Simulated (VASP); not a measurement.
All values below come from LDA (Ceperley-Alder, Perdew-Zunger), VASP's LDA PAW potentials (set 64) (plane waves; VASP).

Gaps are without spin-orbit coupling. The C2/m cell of MgS2 is a model structure that is elastically unstable at this level. The P4/mmm cell of TlBiF4 is an ordered model of a fluorite-type compound whose Tl and Bi are disordered.

Problem. Order these relaxed crystals by band gap, smallest first: Na2S, Fm-3m (225); TlBiF4, P4/mmm (123); PbO, P4/nmm (129); MgS2, C2/m (12).

Solution. MgS2, C2/m (12) (0.89 eV), PbO, P4/nmm (129) (1.00 eV), Na2S, Fm-3m (225) (2.52 eV), TlBiF4, P4/mmm (123) (3.21 eV)
